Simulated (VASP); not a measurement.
Computed with LDA (Ceperley-Alder, Perdew-Zunger), VASP's LDA PAW potentials (set 64) (plane waves; VASP).

Input for VASP

INCAR:
```
ISMEAR = 0   ! Gaussian
NSW = 50   ! most ionic steps
EDIFFG = -0.01
EDIFF = 1E-6
LREAL = .FALSE.
ENCUT = 300   ! plane-wave cut-off (eV)
ALGO = Normal
LWAVE = .FALSE.
PREC = Accurate
NELM = 100
SYSTEM = Y(AlSi)2
SIGMA = 0.1   ! width (eV)
LCHARG = .FALSE.
ISIF = 3   ! ions, shape and volume
LASPH = .TRUE.
LMAXMIX = 4
IBRION = 2   ! conjugate gradients
```

**POSCAR**
```
Y(AlSi)2
1
    4.1950000000     0.0000000000     0.0000000000
   -2.0975000000     3.6329770000     0.0000000000
    0.0000000000     0.0000000000     6.5810000000
Si Al Y
2 2 1
Direct
  0.3333330000   0.6666670000   0.2599000000
  0.6666670000   0.3333330000   0.7401000000
  0.3333330000   0.6666670000   0.6444000000
  0.6666670000   0.3333330000   0.3556000000
  0.0000000000   0.0000000000   0.0000000000
```

### KPOINTS
```
Automatic mesh
0
Gamma
7 7 4
0 0 0
```

POTCAR, in this order: Si Al Y_sv (LDA.64 set). Program: vasp_std.

The run wrote:

**OSZICAR**
```
       N       E                     dE             d eps       ncg     rms          rms(c)
DAV:   1     0.468907160262E+02    0.46891E+02   -0.80260E+03   896   0.875E+02
DAV:   2    -0.277330687317E+02   -0.74624E+02   -0.73750E+02  1184   0.182E+02
DAV:   3    -0.305608118519E+02   -0.28277E+01   -0.28044E+01  1584   0.304E+01
DAV:   4    -0.305954554469E+02   -0.34644E-01   -0.34605E-01  1248   0.362E+00
DAV:   5    -0.305961292140E+02   -0.67377E-03   -0.67375E-03  1456   0.412E-01    0.243E+01
DAV:   6    -0.293825008324E+02    0.12136E+01   -0.36469E+00  1024   0.823E+00    0.184E+01
DAV:   7    -0.292884011151E+02    0.94100E-01   -0.18708E+00  1376   0.610E+00    0.450E+00
DAV:   8    -0.292509980307E+02    0.37403E-01   -0.29598E-01  1072   0.284E+00    0.757E-01
DAV:   9    -0.292499998420E+02    0.99819E-03   -0.18810E-02  1224   0.750E-01    0.280E-01
DAV:  10    -0.292499261129E+02    0.73729E-04   -0.14935E-03  1240   0.211E-01    0.133E-01
DAV:  11    -0.292498924890E+02    0.33624E-04   -0.29502E-04  1296   0.907E-02    0.542E-02
DAV:  12    -0.292498916934E+02    0.79560E-06   -0.18836E-05  1192   0.220E-02    0.104E-02
DAV:  13    -0.292498919160E+02   -0.22260E-06   -0.26760E-06  1128   0.816E-03
   1 F= -.29249892E+02 E0= -.29242358E+02  d E =-.292499E+02
       N       E                     dE             d eps       ncg     rms          rms(c)
DAV:   1    -0.296261522028E+02   -0.37626E+00   -0.81825E+00  1168   0.195E+01    0.488E+00
DAV:   2    -0.293598434441E+02    0.26631E+00   -0.87715E-01  1144   0.677E+00    0.216E+00
DAV:   3    -0.292727421709E+02    0.87101E-01   -0.50220E-01  1536   0.396E+00    0.183E+00
DAV:   4    -0.292767100010E+02   -0.39678E-02   -0.28782E-02  1160   0.112E+00    0.184E+00
DAV:   5    -0.292855714490E+02   -0.88614E-02   -0.20503E-02  1544   0.439E-01    0.476E-01
DAV:   6    -0.292853939662E+02    0.17748E-03   -0.56285E-03  1128   0.491E-01    0.434E-01
DAV:   7    -0.292854254428E+02   -0.31477E-04   -0.30567E-04  1344   0.106E-01    0.403E-01
DAV:   8    -0.292855732219E+02   -0.14778E-03   -0.17126E-04  1648   0.514E-02    0.164E-01
DAV:   9    -0.292857624832E+02   -0.18926E-03   -0.18377E-04  1656   0.624E-02    0.349E-01
DAV:  10    -0.292857527884E+02    0.96948E-05   -0.32500E-05  1168   0.363E-02    0.197E-01
DAV:  11    -0.292857496660E+02    0.31223E-05   -0.14687E-05  1408   0.244E-02    0.102E-01
DAV:  12    -0.292857491681E+02    0.49799E-06   -0.45447E-06  1152   0.134E-02
   2 F= -.29285749E+02 E0= -.29278245E+02  d E =-.358573E-01
       N       E                     dE             d eps       ncg     rms          rms(c)
DAV:   1    -0.293318356793E+02   -0.46086E-01   -0.84910E-01  1088   0.641E+00    0.157E+00
DAV:   2    -0.293079343979E+02    0.23901E-01   -0.11931E-01  1112   0.237E+00    0.782E-01
DAV:   3    -0.292968259520E+02    0.11108E-01   -0.61526E-02  1544   0.137E+00    0.657E-01
DAV:   4    -0.292973380484E+02   -0.51210E-03   -0.35396E-03  1152   0.414E-01    0.611E-01
DAV:   5    -0.292984222318E+02   -0.10842E-02   -0.28541E-03  1544   0.170E-01    0.146E-01
DAV:   6    -0.292982966142E+02    0.12562E-03   -0.43276E-04  1576   0.135E-01    0.710E-02
DAV:   7    -0.292983300866E+02   -0.33472E-04   -0.38133E-05  1144   0.412E-02    0.249E-02
DAV:   8    -0.292983467591E+02   -0.16673E-04   -0.23084E-05  1424   0.295E-02    0.145E-02
DAV:   9    -0.292983463815E+02    0.37769E-06   -0.31340E-06  1064   0.930E-03
   3 F= -.29298346E+02 E0= -.29290895E+02  d E =-.484545E-01
       N       E                     dE             d eps       ncg     rms          rms(c)
DAV:   1    -0.293010897401E+02   -0.27430E-02   -0.53532E-02   896   0.113E+00    0.291E-01
DAV:   2    -0.293010127851E+02    0.76955E-04   -0.33443E-03  1272   0.323E-01    0.966E-02
DAV:   3    -0.293009933660E+02    0.19419E-04   -0.18545E-04  1152   0.718E-02    0.352E-02
DAV:   4    -0.293009942697E+02   -0.90373E-06   -0.40692E-05  1488   0.333E-02    0.220E-02
DAV:   5    -0.293009952705E+02   -0.10008E-05   -0.43803E-06  1192   0.104E-02    0.940E-03
DAV:   6    -0.293009953136E+02   -0.43160E-07   -0.10091E-06   696   0.773E-03
   4 F= -.29300995E+02 E0= -.29293587E+02  d E =-.264893E-02
       N       E                     dE             d eps       ncg     rms          rms(c)
DAV:   1    -0.293019346664E+02   -0.93940E-03   -0.49521E-02   896   0.108E+00    0.281E-01
DAV:   2    -0.293018666149E+02    0.68052E-04   -0.30777E-03  1272   0.310E-01    0.936E-02
DAV:   3    -0.293018489255E+02    0.17689E-04   -0.17279E-04  1152   0.691E-02    0.338E-02
DAV:   4    -0.293018499125E+02   -0.98692E-06   -0.37470E-05  1488   0.320E-02    0.212E-02
DAV:   5    -0.293018508831E+02   -0.97064E-06   -0.40305E-06  1184   0.100E-02
   5 F= -.29301851E+02 E0= -.29294494E+02  d E =-.350450E-02
       N       E                     dE             d eps       ncg     rms          rms(c)
DAV:   1    -0.293026800465E+02   -0.83013E-03   -0.27661E-02  1040   0.113E+00    0.120E-01
DAV:   2    -0.293023908748E+02    0.28917E-03   -0.11599E-03  1216   0.204E-01    0.759E-02
DAV:   3    -0.293022906440E+02    0.10023E-03   -0.19486E-04  1264   0.918E-02    0.249E-02
DAV:   4    -0.293022804477E+02    0.10196E-04   -0.23424E-05  1264   0.317E-02    0.140E-02
DAV:   5    -0.293022797943E+02    0.65334E-06   -0.36101E-06  1088   0.115E-02
   6 F= -.29302280E+02 E0= -.29294884E+02  d E =-.428911E-03
       N       E                     dE             d eps       ncg     rms          rms(c)
DAV:   1    -0.293023471309E+02   -0.66683E-04   -0.28041E-03  1064   0.360E-01    0.389E-02
DAV:   2    -0.293023174564E+02    0.29674E-04   -0.11740E-04  1200   0.647E-02    0.248E-02
DAV:   3    -0.293023073391E+02    0.10117E-04   -0.19988E-05  1272   0.292E-02    0.806E-03
DAV:   4    -0.293023063354E+02    0.10037E-05   -0.20860E-06   904   0.989E-03    0.412E-03
DAV:   5    -0.293023062795E+02    0.55922E-07   -0.46151E-07   576   0.491E-03
   7 F= -.29302306E+02 E0= -.29294899E+02  d E =-.455396E-03
```

**OUTCAR**
```
------------------------ aborting loop because EDIFF is reached ----------------------------------------
  FORCE on cell =-STRESS in cart. coord.  units (eV):
  Direction    XX          YY          ZZ          XY          YZ          ZX
  --------------------------------------------------------------------------------------
  Total       -0.0273068     -0.0273068     -0.0325500      0.0000000     -0.0000000      0.0000000
  in kB       -0.4558846     -0.4558847     -0.5434200      0.0000000     -0.0000000      0.0000000
  external PRESSURE =      -0.4850631 kB  Pullay stress =       0.0000000 kB
  volume of cell :       95.97
      direct lattice vectors                 reciprocal lattice vectors
     4.140228103  0.000000000 -0.000000000     0.241532586  0.139448887 -0.000000000
    -2.070114052  3.585543129 -0.000000000    -0.000000000  0.278897775 -0.000000000
     0.000000000  0.000000000  6.464675947    -0.000000000  0.000000000  0.154686795
  FREE ENERGIE OF THE ION-ELECTRON SYSTEM (eV)
  ---------------------------------------------------
  free  energy   TOTEN  =       -29.3023062795 eV

  energy  without entropy=      -29.2874923257  energy(sigma->0) =      -29.29489930

 reached required accuracy - stopping structural energy minimisation
```
(Selected blocks of OUTCAR.)

**CONTCAR**
```
Y(AlSi)2
   1.00000000000000
     4.1402281034003670    0.0000000000000000   -0.0000000000000000
    -2.0701140517001835    3.5855431291698743   -0.0000000000000000
     0.0000000000000000    0.0000000000000000    6.4646759470362802
  Si              Al              Y
     2     2     1
Direct
     0.3333330000000032    0.6666669999999968    0.2564594185328125
     0.6666669999999968    0.3333330000000032    0.7435405814671874
     0.3333330000000032    0.6666669999999968    0.6452997225066422
     0.6666669999999968    0.3333330000000032    0.3547002774933578
     0.0000000000000000    0.0000000000000000    0.0000000000000000
```

At this cut-off the stress carries a Pulay error, which pulls relaxed volumes low. Energy and stress use the plane-wave basis of the starting cell.

The structure comes from a measured Al2YSi2 entry (P-3m1) of the Crystallography Open Database, whose conditions weren't checked. This run relaxes it. Symmetry was kept, so distortions that lower it aren't found. The run is one of a series of settings (EDIFFG = -0.01, IBRION = 2, ISIF = 3, NSW = 50 against the base run), some of them coarse on purpose. The electron count is odd and the run is not spin-polarised, which forces a metal.
